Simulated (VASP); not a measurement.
# LiZrBr3 (Amm2) in VASP: single point with PBEsol

Aim: the single point of LiZrBr3 with PBEsol.

All numbers are computed with VASP 6.6.1; they aren't measurements. Logs are shortened: lines on timing, memory, paths and dates and some standing lists are left out, and cuts for length are marked.

## Step 1: The cell of the first run

It takes space group Amm2 (No. 38, orthorhombic). Conventional cell: a = 5.288 Å, b = 7.478 Å, c = 7.478 Å, α = 90.00°, β = 90.00°, γ = 90.00°. Within 4.4 Å of Li (site symmetry mm2) lie 12 Br at 3.12 to 4.36 Å and 2 Zr at 4.10 Å. Zr (site symmetry mm2) has 6 Br at 2.64 Å within 3.5 Å. Within 3.5 Å of Br (site symmetry m) lie 2 Zr at 2.64 Å and 2 Li at 3.47 Å. Br (site symmetry mm2) has 2 Zr at 2.64 Å and 1 Li at 3.12 Å within 3.5 Å.

## Step 2: Single point, PBEsol (atoms displaced along a vibrational mode)

INCAR

```
SYSTEM = LiZrBr3
  ALGO = Normal
  EDIFF = 1E-7
  ENCUT = 520
  GGA = PS
  ISIF = 2
  ISMEAR = 1
  LASPH = .TRUE.
  LCHARG = .FALSE.
  LREAL = .FALSE.
  LWAVE = .FALSE.
  NBANDS = 26
  NELM = 60
  PREC = Accurate
  SIGMA = 0.2
```

KPOINTS

```
k-points
0
G
  8 8 8
  0 0 0
```

POSCAR

```
LiZrBr3
1.0
    5.2880942881      0.0000000000      0.0000000000
    0.0000000000      5.2880942881      0.0000000000
    0.0000000000      0.0000000000      5.2880942881
Li Zr Br
1 1 3
Direct
    0.0000000000      0.0802300499      0.0802300499
    0.5000000000      0.4993991988      0.4993991988
    0.5000000000     -0.0007671586      0.4972423707
    0.5000000000      0.4972423707     -0.0007671586
    0.0000000000      0.4972423707      0.4972423707
```

Potentials or basis: VASP PAW PBE potentials, release 64 (Li_sv, Zr_sv, Br).

Launch:

```bash
cat potpaw_PBE.64/Li_sv/POTCAR potpaw_PBE.64/Zr_sv/POTCAR potpaw_PBE.64/Br/POTCAR > POTCAR
mpirun -np 1 vasp_std > vasp.out
```

OUTCAR:

```text
SYSTEM = LiZrBr3
   EDIFF = 1E-7
   ENCUT = 520
   GGA = PS
   ISIF = 2
   ISMEAR = 1
   LASPH = .TRUE.
   LREAL = .FALSE.
   NELM = 60
   PREC = Accurate

 ion  position               nearest neighbor table
   1  0.000  0.080  0.080-
   2  0.500  0.499  0.499-   3 2.64   4 2.64   5 2.64   5 2.64   3 2.64   4 2.64
   3  0.500  0.999  0.497-   2 2.64   2 2.64
   4  0.500  0.497  0.999-   2 2.64   2 2.64
   5  0.000  0.497  0.497-   2 2.64   2 2.64

  LATTYP: Found a simple cubic cell.
 ALAT       =     5.2880942881

  Lattice vectors:

 A1 = (   5.2880942881,   0.0000000000,   0.0000000000)
 A2 = (   0.0000000000,   5.2880942881,   0.0000000000)
 A3 = (   0.0000000000,   0.0000000000,   5.2880942881)

Analysis of symmetry for initial positions (statically):
=====================================================================
 Subroutine PRICEL returns:
 Original cell was already a primitive cell.

 Routine SETGRP: Setting up the symmetry group for a
 simple cubic supercell.

 Subroutine GETGRP returns: Found  4 space group operations
 (whereof  4 operations were pure point group operations)
 out of a pool of 48 trial point group operations.

The static configuration has the point symmetry C_2v.

Analysis of symmetry for dynamics (positions and initial velocities):
=====================================================================
 Subroutine PRICEL returns:
 Original cell was already a primitive cell.

 Routine SETGRP: Setting up the symmetry group for a
 simple cubic supercell.

 Subroutine GETGRP returns: Found  4 space group operations
 (whereof  4 operations were pure point group operations)
 out of a pool of 48 trial point group operations.

The dynamic configuration has the point symmetry C_2v.

 Subroutine INISYM returns: Found  4 space group operations
 (whereof  4 operations are pure point group operations),
 and found     1 'primitive' translations

----------------------------------------------------------------------------------------

                                     Primitive cell

  volume of cell :     147.8760

  direct lattice vectors                    reciprocal lattice vectors
     5.288094288  0.000000000  0.000000000     0.189104041  0.000000000  0.000000000
     0.000000000  5.288094288  0.000000000     0.000000000  0.189104041  0.000000000
     0.000000000  0.000000000  5.288094288     0.000000000  0.000000000  0.189104041

[... 84 lines left out ...]
   LNONCOLLINEAR =      F non collinear calculations
   LSORBIT =      F    spin-orbit coupling
   LASPH  =      T    aspherical Exc in radial PAW
   ENCUT  =  520.0 eV  38.22 Ry    6.18 a.u.   9.83  9.83  9.83*2*pi/ulx,y,z
   NELM   =     60;   NELMIN=  2; NELMDL= -5     # of ELM steps
   EDIFF  = 0.1E-06   stopping-criterion for ELM
   LREAL  =      F    real-space projection
   EDIFFG = 0.1E-05   stopping-criterion for IOM
   NSW    =      0    number of steps for IOM
   IBRION =     -1    ionic relax: 0-MD 1-quasi-New 2-CG
   NFREE  =      0    steps in history (QN), initial steepest desc. (CG)
   ISIF   =      2    stress and relaxation
   ISYM   =      2    0-nonsym 1-usesym 2-fastsym
   POTIM  = 0.5000    time-step for ionic-motion
   TEBEG  =    0.0;   TEEND  =   0.0 temperature during run
   PSTRESS=    0.0 pullay stress
   NELECT =      36.0000    total number of electrons
   NUPDOWN=      -1.0000    fix difference up-down
   EMIN   =  10.00;   EMAX   =-10.00  energy-range for DOS
   EFERMI =   0.00;   METHOD = LEGACY
   ISMEAR =     1;   SIGMA  =   0.20  broadening in eV -4-tet -1-fermi 0-gaus
   EFERMI_NEDOS =   21; number of points for ismear=-14 and -15
   IALGO  =     38    algorithm
   IMIX   =      4    mixing-type and parameters
     AMIX     =   0.40;   BMIX     =  1.00
     AMIX_MAG =   1.60;   BMIX_MAG =  1.00
  volume/ion in A,a.u.               =      29.58       199.58
  Fermi-wavevector in a.u.,A,eV,Ry     =   1.022217  1.931710 14.217106  1.044928
  Thomas-Fermi vector in A             =   2.155884
   LORBIT       =      0    0 simple, 1 ext, 2 COOP (PROOUT), +10 PAW based schemes
   GGA     = PS    functional components
   LHFCALC =     F    Hartree Fock is set to
   AEXX    =    0.0000 exact exchange contribution
   IVDW    =     0    specifies the selected vdW correction
   LEPSILON=     F    determine dielectric tensor
   LRPA    =     F    only Hartree local field effects (RPA)
 non-spin polarized calculation
 Methfessel and Paxton  Order N= 1 SIGMA  =   0.20
  energy-cutoff  :      520.00
  volume of cell :      147.88
 maximum number of plane-waves:      4012
   NGX = 19   NGY = 19   NGZ = 19

 number of electron      35.9999999 magnetization

 Free energy of the ion-electron system (eV)
  ---------------------------------------------------
  ext. energy  EPLUGINS =         0.00000000
  ---------------------------------------------------
  free energy    TOTEN  =       -21.09518395 eV

  energy without entropy =      -21.09978501  energy(sigma->0) =      -21.09671764

 E-fermi :   4.2641     XC(G=0):  -8.1327

 val. band max:        4.2318106410   @ k =   0.1250   0.2500   0.2500
 cond. band min:       4.3426089886   @ k =   0.2500   0.2500   0.0000
 fundamental gap:      0.1107983476
 Fermi energy:         4.2641069999

 k-point     1 :       0.0000    0.0000    0.0000
  band No.  band energies     occupation
      1     -45.7926      2.00000
      2     -45.3176      2.00000
      3     -23.9760      2.00000
      4     -23.9745      2.00000
      5     -23.9708      2.00000
      6     -13.3994      2.00000
[... 685 lines left out ...]
     25       7.1764     -0.00000
     26       7.4958     -0.00000

 [... further k-points ...]
[... 5 lines left out ...]
  --------------------------------------------------------------------------------------
  -------------------------------------------------------------------------------------
  Total        0.0808013      0.0884066      0.0884066      0.0000000     -0.1181495      0.0000000
  in kB        0.8754498      0.9578504      0.9578504      0.0000000     -1.2801025      0.0000000
  external PRESSURE =       0.9303836 kB  Pullay stress =       0.0000000 kB

 VOLUME and BASIS-vectors are now :
 -----------------------------------------------------------------------------
  energy-cutoff  :      520.00
  volume of cell :      147.88
      direct lattice vectors                 reciprocal lattice vectors
     5.288094288  0.000000000  0.000000000     0.189104041  0.000000000  0.000000000
     0.000000000  5.288094288  0.000000000     0.000000000  0.189104041  0.000000000
     0.000000000  0.000000000  5.288094288     0.000000000  0.000000000  0.189104041

 POSITION                                       TOTAL-FORCE (eV/Angst)
 -----------------------------------------------------------------------------------
      0.00000      0.42426      0.42426         0.000000      0.246392      0.246392
      2.64405      2.64087      2.64087         0.000000     -0.025294     -0.025294
      2.64405      5.28404      2.62946         0.000000     -0.030983     -0.088087
      2.64405      2.62946      5.28404         0.000000     -0.088087     -0.030983
      0.00000      2.62946      2.62946         0.000000     -0.102028     -0.102028
 -----------------------------------------------------------------------------------
    total drift:                                0.000000      0.000231      0.000228

  FREE ENERGIE OF THE ION-ELECTRON SYSTEM (eV)
  ---------------------------------------------------
  free  energy   TOTEN  =       -21.0951839509 eV

  energy  without entropy=      -21.0997850069  energy(sigma->0) =      -21.09671764
```

Run time: 3.5 min. Hardware: 1 thread of Intel Xeon 6975P-C (Granite Rapids), shared host; peak memory 0.5 GiB.

What came out:

- Free energy: -21.0952 eV
- Largest force: 0.348 eV/Å
- Band gap on the k mesh: zero (bands 18 and 19 overlap by 1.66 eV)

Forces on the atoms (eV/Å):
```
Li   0.000  0.246  0.246
Zr   0.000 -0.025 -0.025
Br   0.000 -0.031 -0.088
Br   0.000 -0.088 -0.031
Br   0.000 -0.102 -0.102
```

Levels at points of the mesh, in eV from the Fermi level:
| k point | band 15 | band 16 | band 17 | band 18 | band 19 | band 20 | band 21 | band 22 |
| --- | --- | --- | --- | --- | --- | --- | --- | --- |
| (0.00, 0.00, 0.00) | -4.33 | -4.32 | -4.31 | -1.00 | -0.97 | -0.97 | -0.49 | 0.72 |
| (0.50, 0.00, 0.00) | -4.90 | -4.40 | -4.40 | -0.90 | 0.62 | 0.64 | 0.73 | 1.23 |
| (0.00, 0.50, 0.00) | -4.91 | -4.46 | -4.43 | -0.92 | 0.63 | 0.64 | 0.73 | 1.18 |
| (0.50, 0.50, 0.00) | -5.24 | -5.20 | -3.86 | 0.66 | 0.68 | 1.06 | 1.21 | 1.67 |
| (0.00, 0.50, 0.50) | -5.37 | -5.27 | -3.81 | 0.66 | 0.67 | 1.04 | 1.21 | 1.75 |
| (0.50, 0.50, 0.50) | -3.87 | -3.83 | -3.79 | 0.22 | 1.35 | 1.37 | 1.38 | 2.99 |

Caveat: the cell differs from its parent crystal (atoms displaced along a vibrational mode); the cutoff is under 1.25 times the usual one of these potentials, so pressure, stress and relaxed cells hold a basis-set (Pulay) error; the PAW data sets were made with another functional, which shifts forces and pressure a little.

The gap in the log of VASP goes by the Fermi energy; the results here count the filled bands.